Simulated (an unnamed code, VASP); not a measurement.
**La2SbAs: VASP beside the unnamed code**

One calculation is typed for both programs; each brings its own data sets and cutoff. How far apart do they land? The cell is invented: As first built, before any earlier steps moved the atoms: it takes the LaAs structure with some of its atoms replaced by other elements, volume scaled by an estimate. It may not be a known or stable phase. The cell comes out of the VASP series on this material, whose earlier steps may have relaxed, scaled or displaced it; both programs get it as it stands.

Method: plane waves, with VASP 6.6.1 beside it; band structure at PBEsol and electric field gradients at PBEsol, in the unnamed code.

## 1. The starting structure

It takes space group R-3m (No. 166, trigonal). The conventional cell has a = 4.434 Å, b = 4.434 Å, c = 21.813 Å, α = 90.00°, β = 90.00°, γ = 120.00°. Nearest to La lie 3 As at 3.08 Å and 3 Sb at 3.21 Å. Nearest to Sb lie 6 La at 3.21 Å. Nearest to As lie 6 La at 3.08 Å. As first built, before any earlier steps moved the atoms: sites of the LaAs structure (space group 225) filled with other elements, volume scaled by an estimate. Farther neighbours are not listed.

Structure file:

```cif
data_structure
_symmetry_space_group_name_H-M 'R-3m:H'
_symmetry_Int_Tables_number 166
_cell_length_a 4.4340
_cell_length_b 4.4340
_cell_length_c 21.8126
_cell_angle_alpha 90.000
_cell_angle_beta 90.000
_cell_angle_gamma 120.000
_cell_volume 371.39
loop_
_atom_site_label
_atom_site_type_symbol
_atom_site_symmetry_multiplicity
_atom_site_Wyckoff_symbol
_atom_site_fract_x
_atom_site_fract_y
_atom_site_fract_z
_atom_site_occupancy
La1 La 6 c 0.00000 0.00000 0.75514 1
Sb1 Sb 3 a 0.00000 0.00000 0.00000 1
As1 As 3 b 0.66667 0.33333 0.83333 1
```

## 2. VASP: band structure, PBEsol

Levels along a path test the potential and the projectors away from the mesh points.

Lines of VASP's logs that name or quote its potential files are left out.

INCAR

```
SYSTEM = La2SbAs
PREC = Accurate
ENCUT = 400
EDIFF = 1E-06
NELM = 100
ISMEAR = 0
SIGMA = 0.05
LREAL = .FALSE.
ALGO = Normal
GGA = PS
NBANDS = 30
LORBIT = 11
LWAVE = .FALSE.
LCHARG = .FALSE.
KPAR = 2
```

POSCAR

```
La2SbAs
1.0
    2.2170043872      1.2799881676      7.2708723958
   -2.2170043872      1.2799881676      7.2708723958
    0.0000000000     -2.5599763350      7.2708723958
La Sb As
2 1 1
Direct
    0.7551351282      0.7551351282      0.7551351282
    0.2448648718      0.2448648718      0.2448648718
    0.0000000000      0.0000000000      0.0000000000
    0.5000000000      0.5000000000      0.5000000000
```

KPOINTS

```
Automatic mesh
0
Gamma
5 5 5
0 0 0
```

KPOINTS_OPT

```
Line mode
16
Line-mode
Reciprocal
  0.00000000   0.00000000   0.00000000 GAMMA
  0.50000000   0.00000000   0.00000000 L

  0.50000000   0.00000000   0.00000000 L
  0.50000000   0.18732749  -0.18732749 B1

  0.81267251   0.50000000   0.18732749 B
  0.50000000   0.50000000   0.50000000 Z

  0.50000000   0.50000000   0.50000000 Z
  0.00000000   0.00000000   0.00000000 GAMMA

  0.00000000   0.00000000   0.00000000 GAMMA
  0.34366374   0.00000000  -0.34366374 X

  0.65633626   0.34366374   0.00000000 Q
  0.50000000   0.50000000   0.00000000 F

  0.50000000   0.50000000   0.00000000 F
  0.65633626   0.65633626   0.18732749 P1

  0.65633626   0.65633626   0.18732749 P1
  0.50000000   0.50000000   0.50000000 Z

  0.50000000   0.00000000   0.00000000 L
  0.81267251   0.34366374   0.34366374 P
```

The projector-augmented-wave data sets are La, Sb and As (PBE family, release 64).

Run with:

```
> mpirun -np 2 vasp_std
```

Numbers of over 12 decimals in the logs are rounded to 6 here.

The program printed:

```text
[banner, memory and clock lines left out]
running    2 mpi-ranks, on    1 nodes
 distrk:  each k-point on    1 cores,    2 groups
 distr:  one band on    1 cores,    1 groups

 POSCAR found type information on POSCAR LaSbAs
 POSCAR found :  3 types and       4 ions
|                                                                             |
|               ----> ADVICE to this user running VASP <----                  |
|                                                                             |
|     You enforced a specific xc type in the INCAR file but a different       |
|     [... a line on the potential file left out ...]
|     I HOPE YOU KNOW WHAT YOU ARE DOING!                                     |
|                                                                             |

 LDA part: xc-table for (Slater+PW92), standard interpolation
 POSCAR, INCAR and KPOINTS ok, starting setup
 FFT: planning ... GRIDC
 FFT: planning ... GRID_SOFT
 FFT: planning ... GRID
 WAVECAR not read
 entering main loop
       N       E                     dE             d eps       ncg     rms          rms(c)
DAV:   1     0.310369775209E+03    0.31037E+03   -0.91432E+03  1148   0.105E+03
DAV:   2     0.224300214200E+02   -0.28794E+03   -0.26767E+03  1458   0.230E+02
DAV:   3    -0.229070087299E+02   -0.45337E+02   -0.42924E+02  1686   0.120E+02
DAV:   4    -0.258924177928E+02   -0.29854E+01   -0.29608E+01  2176   0.270E+01
DAV:   5    -0.261396838658E+02   -0.24727E+00   -0.24706E+00  1972   0.751E+00    0.493E+00
DAV:   6    -0.259018800484E+02    0.23780E+00   -0.11819E+00  2100   0.392E+00    0.296E+00
DAV:   7    -0.258715573027E+02    0.30323E-01   -0.18918E-01  2042   0.206E+00    0.109E+00
DAV:   8    -0.258717167013E+02   -0.15940E-03   -0.29694E-02  2088   0.108E+00    0.192E-01
DAV:   9    -0.258721352678E+02   -0.41857E-03   -0.34353E-03  2128   0.362E-01    0.109E-01
DAV:  10    -0.258724547491E+02   -0.31948E-03   -0.10644E-03  2120   0.172E-01    0.466E-02
DAV:  11    -0.258725279242E+02   -0.73175E-04   -0.52398E-04  2242   0.112E-01    0.290E-02
DAV:  12    -0.258725589890E+02   -0.31065E-04   -0.13811E-04  2264   0.409E-02    0.179E-02
DAV:  13    -0.258725698654E+02   -0.10876E-04   -0.77364E-05  1962   0.354E-02    0.313E-03
DAV:  14    -0.258725699303E+02   -0.64942E-07   -0.14469E-05  2248   0.177E-02    0.234E-03
DAV:  15    -0.258725700204E+02   -0.90053E-07   -0.58176E-07  1098   0.400E-03
   1 F= -.25872570E+02 E0= -.25872172E+02  d E =-.796612E-03
 Start KPOINTS_OPT (optional k-point list driver)
k-point batch [1-19\144]
       N       E                     dE             ncg
DAV:   1     0.326777474545E+04   -0.51350E+04     1148
DAV:   2    -0.223578601868E+04   -0.55036E+04     1444
DAV:   3    -0.307066123971E+04   -0.83488E+03     1700
DAV:   4    -0.313250675983E+04   -0.61846E+02     2162
DAV:   5    -0.313757668092E+04   -0.50699E+01     1960
DAV:   6    -0.313851503898E+04   -0.93836E+00     2186
DAV:   7    -0.313856808143E+04   -0.53042E-01     1992
DAV:   8    -0.313857530300E+04   -0.72216E-02     2192
DAV:   9    -0.313857578894E+04   -0.48594E-03     1968
DAV:  10    -0.313857586776E+04   -0.78822E-04     2064
DAV:  11    -0.313857587481E+04   -0.70450E-05     1576
DAV:  12    -0.313857587567E+04   -0.86441E-06     1440
[...]
k-point batch [134-144\144]
       N       E                     dE             ncg
DAV:   1     0.633457839916E+04   -0.67977E+04      668
DAV:   2     0.321189904456E+04   -0.31227E+04      844
DAV:   3     0.273797176430E+04   -0.47393E+03     1062
DAV:   4     0.270380766064E+04   -0.34164E+02     1170
DAV:   5     0.270125756273E+04   -0.25501E+01     1136
DAV:   6     0.270079640423E+04   -0.46116E+00     1244
DAV:   7     0.270077596344E+04   -0.20441E-01     1168
DAV:   8     0.270077407600E+04   -0.18874E-02     1250
DAV:   9     0.270077396431E+04   -0.11170E-03     1160
DAV:  10     0.270077395176E+04   -0.12542E-04     1040
DAV:  11     0.270077395063E+04   -0.11285E-05      912
DAV:  12     0.270077395052E+04   -0.11159E-06      784
```

Hardware: 2 MPI ranks of AMD EPYC 7R43 (Zen 3), shared host.

OUTCAR, selected parts (step 2):

```text
ion  position               nearest neighbor table
   1  0.755  0.755  0.755-   4 3.08   4 3.08   4 3.08   3 3.21   3 3.21   3 3.21
   2  0.245  0.245  0.245-   4 3.08   4 3.08   4 3.08   3 3.21   3 3.21   3 3.21
   3  0.000  0.000  0.000-   1 3.21   1 3.21   2 3.21   2 3.21   1 3.21   2 3.21
   4  0.500  0.500  0.500-   2 3.08   2 3.08   1 3.08   1 3.08   2 3.08   1 3.08

  LATTYP: Found a trigonal (rhomboedric) cell.
 ALAT       =     7.7083761946
 COS(alpha) =     0.8345612120

 Subroutine GETGRP returns: Found 12 space group operations
 (whereof 12 operations were pure point group operations)

The static configuration has the point symmetry D_3d.

 Found     19 irreducible k-points:

   k-points           NKPTS =     19   k-points in BZ     NKDIM =     19   number of bands    NBANDS=     30

   dimension x,y,z NGX =    50 NGY =   50 NGZ =   50
   dimension x,y,z NGXF=   100 NGYF=  100 NGZF=  100

   ENCUT  =  400.0 eV  29.40 Ry    5.42 a.u.  12.57 12.57 12.57*2*pi/ulx,y,z

   NELECT =      32.0000    total number of electrons

 k-points in reciprocal lattice and weights: Automatic mesh
   0.00000000  0.00000000  0.00000000       0.008
   0.20000000  0.00000000  0.00000000       0.048
   0.40000000 -0.00000000  0.00000000       0.048
   0.20000000  0.20000000  0.00000000       0.048
   0.40000000  0.20000000  0.00000000       0.096
  -0.40000000  0.20000000 -0.00000000       0.096
  -0.20000000  0.20000000  0.00000000       0.048
   0.40000000  0.40000000  0.00000000       0.048
  -0.40000000  0.40000000  0.00000000       0.048
[...]
0.40000000  0.40000000  0.40000000       0.016
  -0.40000000  0.40000000  0.40000000       0.048

 average (electrostatic) potential at core
       1 -97.1242       2 -97.1242       3 -84.4345       4 -46.6122

 E-fermi :   6.3843

 k-point     1 :       0.0000    0.0000    0.0000
  band No.  band energies     occupation
    ...
      9      -3.2483      2.00000
     10      -1.4410      2.00000
     11       3.1626      2.00000
     12       4.6592      2.00000
     13       4.6592      2.00000
     14       6.6191      0.00000
     15       6.7329      0.00000
     16       6.7329      0.00000
     17       7.8509      0.00000
     18       7.8509      0.00000
    ...

 k-point     2 :       0.2000    0.0000    0.0000
  band No.  band energies     occupation
    ...
     12       4.7806      2.00000
     13       4.8409      2.00000
     14       5.1811      2.00000
     15       5.9491      2.00000
     16       6.1709      2.00000
     17       7.5289      0.00000
     18       8.4244      0.00000
     19       8.4749      0.00000
     20       8.4825      0.00000
     21       8.7472      0.00000
    ...

 k-point     3 :       0.4000   -0.0000    0.0000
  band No.  band energies     occupation
    ...
     12       4.2689      2.00000
     13       5.0513      2.00000
     14       5.0713      2.00000
     15       5.2154      2.00000
     16       5.7119      2.00000
     17       7.4015      0.00000
     18       7.9808      0.00000
     19       8.8280      0.00000
     20       8.8531      0.00000
     21       8.9030      0.00000
    ...

  Total        0.0036360      0.0036360      0.0165214      0.0000000      0.0000000      0.0000000
  in kB        0.0470568      0.0470568      0.2138191      0.0000000      0.0000000      0.0000000
  external PRESSURE =       0.1026442 kB  Pullay stress =       0.0000000 kB

  energy-cutoff  :      400.00
  volume of cell :      123.80
      direct lattice vectors                 reciprocal lattice vectors
     2.217004387  1.279988168  7.270872396     0.225529549  0.130209537  0.045845026
    -2.217004387  1.279988168  7.270872396    -0.225529549  0.130209537  0.045845026
     0.000000000 -2.559976335  7.270872396     0.000000000 -0.260419074  0.045845026

 POSITION                                       TOTAL-FORCE (eV/Angst)
 -----------------------------------------------------------------------------------
      0.00000      0.00000     16.47147         0.000000     -0.000000     -0.001449
      0.00000      0.00000      5.34114         0.000000      0.000000      0.001449
      0.00000      0.00000      0.00000         0.000000      0.000000     -0.000000
      0.00000      0.00000     10.90631        -0.000000      0.000000      0.000000
 -----------------------------------------------------------------------------------
    total drift:                                0.000000     -0.000000      0.000000

  FREE ENERGIE OF THE ION-ELECTRON SYSTEM (eV)
  ---------------------------------------------------
  free  energy   TOTEN  =       -25.8725700204 eV

  energy  without entropy=      -25.8717734086  energy(sigma->0) =      -25.87217171

 total charge
# of ion       s       p       d       f       tot
--------------------------------------------------
    1        2.031   5.640   0.702   0.123   8.496
    2        2.031   5.640   0.702   0.123   8.496
    3        1.132   1.425   0.011   0.000   2.569
    4        1.220   1.602   0.011   0.000   2.832
--------------------------------------------------
tot          6.414  14.307   1.426   0.246  22.393

[... 3 further parts left out ...]
```

The run ends at a pressure of 0.01 GPa, with forces up to 0.0014 eV/Å.

## 3. The unnamed code: band structure, PBEsol

The unnamed code runs on its default PAW (the set named soft_2) files.

The same cell, functional, mesh and smearing now go to the unnamed code, which takes its cutoff from its data sets.

input.yaml

```yaml
crystal:
  lattice:
    - [2.2170043872, 1.2799881676, 7.2708723958]
    - [-2.2170043872, 1.2799881676, 7.2708723958]
    - [0.0, -2.559976335, 7.2708723958]
  atoms:
    - { symbol: La, position: [0.7551351282, 0.7551351282, 0.7551351282] }
    - { symbol: La, position: [0.2448648718, 0.2448648718, 0.2448648718] }
    - { symbol: Sb, position: [0.0, 0.0, 0.0] }
    - { symbol: As, position: [0.5, 0.5, 0.5] }
hamiltonian:
  xc: pbesol
  pseudopotentials: { kind: paw }
kpoints:
  mp_grid: { grid: [5, 5, 5] }
  band_path:
    path:
      - [0.0, 0.0, 0.0]
      - [0.13333, 0.0, 0.0]
      - [0.3, 0.0, 0.0]
      - [0.46667, 0.0, 0.0]
      - [0.5, 0.03747, -0.03747]
      - [0.5, 0.09991, -0.09991]
      - [0.5, 0.16235, -0.16235]
      - [0.77098, 0.5, 0.22902]
      - [0.66676, 0.5, 0.33324]
      - [0.56253, 0.5, 0.43747]
      - [0.46667, 0.46667, 0.46667]
      - [0.3, 0.3, 0.3]
      - [0.13333, 0.13333, 0.13333]
      - [0.0, 0.0, 0.0]
      - [0.11455, 0.0, -0.11455]
      - [0.2062, 0.0, -0.2062]
      - [0.32075, 0.0, -0.32075]
      - [0.62507, 0.37493, 0.0]
      - [0.57296, 0.42704, 0.0]
      - [0.52084, 0.47916, 0.0]
      - [0.52084, 0.52084, 0.02498]
      - [0.57296, 0.57296, 0.08742]
      - [0.62507, 0.62507, 0.14986]
      - [0.64591, 0.64591, 0.20817]
      - [0.5938, 0.5938, 0.3124]
      - [0.54169, 0.54169, 0.41662]
      - [0.5, 0.0, 0.0]
      - [0.60422, 0.11455, 0.11455]
      - [0.70845, 0.22911, 0.22911]
      - [0.81267, 0.34366, 0.34366]
    npoints: 1
scf:
  occupations: { method: gaussian, width: 0.05 }
  n_extra_bands: 8
output:
  forces: true
  stress: true
  eigenvalues: true
```

Run with:

```
> dft run input.yaml --threads 2 --pin off --max-ram 4608MiB --backend cpu --events-out ev --progress --plain --runs-dir out
```

The program printed:

```text
basis.fft_grid_basis auto: the FFT boxes are laid along the combinations [[1, 0, -1], [0, 1, -1], [0, 0, 1]] of the cell's own vectors, 4.434, 4.434 and 7.708 Å long. The dense box has 30×30×54 points. Along the cell's own vectors, as sized, it would have 54×54×54, 3.24 times as many. Of the 12 symmetry operations that the crystal satisfies within crystal.symmetry.tolerance (time reversal apart; of a slab, those that [...]
scf.n_extra_bands = 8 over 26 filled bands (N_el = 52.0): the run solves 34 bands
Engine: dft, x86_64-unknown-linux-gnu
Pseudopotentials: kind: paw
Pseudopotential: La, paw, valence charge 11, recommended cutoff 420 eV (normal), La.paw
Pseudopotential: Sb, paw, valence charge 15, recommended cutoff 420 eV (normal), Sb.paw
Pseudopotential: As, paw, valence charge 15, recommended cutoff 420 eV (normal), As.paw
Functional definition: PBEsol
  exchange = pbesol_x
  correlation = pbesol_c
Crystal: 4 atoms, lattice volume = 123.797 Å³
Basis set: ecut = 420 eV, 2437 PW (Γ), FFT grids on a1−a3, a2−a3, a3, exchange–correlation on 60×60×108 points (8 copies of the dense FFT grid, shifted against one another)
Bands: 34, of which v1, the nominal top of the filled ones, is band 26 counted from 1 (25 counted from 0)
Symmetry: 12 space group operations
Space group: R-3m (ITA 166), of the structure as read, at distance tolerance 5.0e-5 Å
k-points: 19 of 125
Non-local potential: La, projectors of the file, l = 0: 3, l = 1: 2, l = 2: 2, l = 3: 3
Non-local potential: Sb, projectors of the file, l = 0: 2, l = 1: 2, l = 2: 2, l = 3: 2
Non-local potential: As, projectors of the file, l = 0: 2, l = 1: 2, l = 2: 3, l = 3: 1
PAW form: soft (Blöchl's): semilocal exchange-correlation on the pseudo side does not see the compensation charge
PAW frozen core: La, regenerated for the run's functional, and the local potential with it (the file was generated under x = pbe(κ = 0.804, μ = 0.219515), c = pbe(β = 0.066725))
PAW frozen core: Sb, regenerated for the run's functional, and the local potential with it (the file was generated under x = pbe(κ = 0.804, μ = 0.219515), c = pbe(β = 0.066725))
PAW frozen core: As, regenerated for the run's functional, and the local potential with it (the file was generated under x = pbe(κ = 0.804, μ = 0.219515), c = pbe(β = 0.066725))
PAW one-centre angular grid: La, 590 points (default); XC on 64 Gauss nodes
PAW one-centre angular grid: Sb, 590 points (default); XC on 64 Gauss nodes
PAW one-centre angular grid: As, 590 points (default); XC on 64 Gauss nodes
Initial density: superposition of atomic densities (neutral atoms: chi_scale 0, normalization atom), corrected by the library's trained network
Initial wavefunctions: pseudopotential atomic-orbital guess
Functional: x = pbesol(κ = 0.804, μ = 0.123457), c = pbesol(β = 0.046)
SCF iter   1: F=—  HF=-23549.176979 eV  |F-HF|=—  |Δ(HF+E_count)|=         —  Δρ=2.08e-3  dr2=7.50e-3  ethr=1.77e-3  ⟨swp⟩=6.7  Hψ=2706  notcnv=0
preconditioner: auto → Resta (q_TF=auto, 2.361 Å⁻¹)  ε∞=3.7  [insulator: Δε(μ)=0.109 eV  Ē_g=10.808 eV  σ=0.050 eV  W_gap=0.73  n_scr=28 (ndim 8)  ℏωp=17.7 eV  f_vac=0.000  D(μ)=0.66/eV (n_scr^D=2)  ε∞_Penn≈3.7]
SCF iter   2: F=—  HF=-23549.170335 eV  |F-HF|=—  |Δ(HF+E_count)|=   6.64e-3  Δρ=1.21e-3  dr2=1.80e-3  ethr=1.44e-5  ⟨swp⟩=2.5  Hψ=1348  notcnv=0  defer=61
SCF iter   3: F=—  HF=-23549.170147 eV  |F-HF|=—  |Δ(HF+E_count)|=   1.88e-4  Δρ=3.39e-4  dr2=2.02e-4  ethr=3.46e-6  ⟨swp⟩=2.0  Hψ=942  notcnv=0  defer=61
SCF iter   4: F=—  HF=-23549.170118 eV  |F-HF|=—  |Δ(HF+E_count)|=   2.85e-5  Δρ=1.22e-4  dr2=1.95e-5  ethr=3.89e-7  ⟨swp⟩=2.0  Hψ=1076  notcnv=0  defer=61
SCF iter   5: F=—  HF=-23549.170118 eV  |F-HF|=—  |Δ(HF+E_count)|=   6.21e-9  Δρ=3.13e-5  dr2=2.11e-6  ethr=3.75e-8  ⟨swp⟩=2.0  Hψ=944  notcnv=0  defer=61
SCF iter   6: F=—  HF=-23549.170118 eV  |F-HF|=—  |Δ(HF+E_count)|=   7.29e-7  Δρ=1.16e-5  dr2=1.58e-7  ethr=4.05e-9  ⟨swp⟩=2.0  Hψ=1077  notcnv=0  defer=61
SCF iter   7: F=-23549.170118 eV  HF=-23549.170118 eV  |F-HF|=4.65e-9  |Δ(HF+E_count)|=   5.45e-8  Δρ=3.36e-6  dr2=1.36e-8  ethr=1.92e-10  ⟨swp⟩=12.3  Hψ=3281  notcnv=0
SCF 1 converged in 7 iterations: F = -23549.170118 eV  dr2 = 1.36e-8
  greatest PAW one-centre occupation: 0.999 electrons in one spin orbital (limit 2), on the As atom at site 3 (counted from 0), in its partial waves of l = 2
NSCF: frozen V_eff on 30 k-points
SCF converged after 7 iterations
Free energy (F): -23549.170118 eV
Harris-Foulkes:  -23549.170118 eV  (|F-HF|=4.65e-9)
Internal energy: -23549.169263 eV  (E = F + TS)
E sigma→0 (E₀):  -23549.169690 eV
Entropy (-TS):   -0.000854 eV (-0.214 meV/atom)
Fermi energy:    9.859106 eV
--- Per-component energies (eV) ---
  E_band       = -472.365217
  E_kinetic    = 696.299351
  E_local      = -4280.476241  (includes V_loc(G=0)·N_el)
  E_nonlocal   = -108.614806
  E_hartree    = 2044.401134
  E_xc         = -493.805186
  E_vxc        = -471.616681  (∫ρ·V_xc dr)
  E_paw        = -16952.204280  (= ΣΔE_a)
  E_vpaw       = -396.757832  (= ΣTr[D̂ρ^β])
  E_aug_tail   = 0.000006  (compensation charges beyond the density's cutoff)
  E_ewald      = -4456.406546
  E_core_change = 1.637305  (= ΣΔE_core)
  E_smearing   = -0.000854  (= −TS)
  E_closure    = 0.000000  (closes the sum)
  Σ components = -23549.170118   (vs F -23549.170118, Δ=0.00e0)
--- Forces (eV/Å), atoms counted from 1 ---
  atom   1  La     0.00000000    -0.00000000    -0.00342542
  atom   2  La     0.00000000     0.00000000     0.00342542
  atom   3  Sb    -0.00000000     0.00000000     0.00000000
  atom   4  As    -0.00000000     0.00000000     0.00000000
  max |Σ_I F_I| component: 4.34e-19 eV/Å
--- Stress (GPa, compression-positive) ---
        0.013248       0.000000      -0.000000
        0.000000       0.013248       0.000000
       -0.000000       0.000000       0.037487
  P = ⅓ Tr σ = 0.0213 GPa (0.213 kbar)
--- Band table (eV; the first three rows and the last of 19) ---
  k-point 0: bands = [... 22 lower, 8.1495, 10.0833, 10.1953, 10.1953, 11.3496, 11.3496, 11.3702, 11.9556, ... 4 higher]
  k-point 1: bands = [... 22 lower, 8.3309, 8.6693, 9.4318, 9.6516, 11.0135, 11.8749, 11.8955, 11.9306, ... 4 higher]
  k-point 2: bands = [... 22 lower, 8.5487, 8.5616, 8.7059, 9.1982, 10.8821, 11.4389, 12.2065, 12.2295, ... 4 higher]
  k-point 18: bands = [... 22 lower, 8.3861, 8.9908, 9.2509, 9.5570, 10.6051, 11.7490, 11.8541, 12.2004, ... 4 higher]
```

Run time: 2.8 s. Hardware: 2 threads of Intel Xeon 6975P-C (Granite Rapids), shared host; peak memory 0.48 GiB; 4.9 s of CPU time.

(Part 1 of 2 ends here.)

[Lines on the potential files, build, host, timing and source positions are cut from VASP's logs without a mark.]

[Logs are printed without paths, hosts, clocks, repeated set-up lines and the standing remarks that a program may print on its own settings, such as how far it seeks lower states.]

[Hosts, paths, dates, database ids (printed as entryN), source tags and the programs' standing remarks are cut or masked in the printed files.]
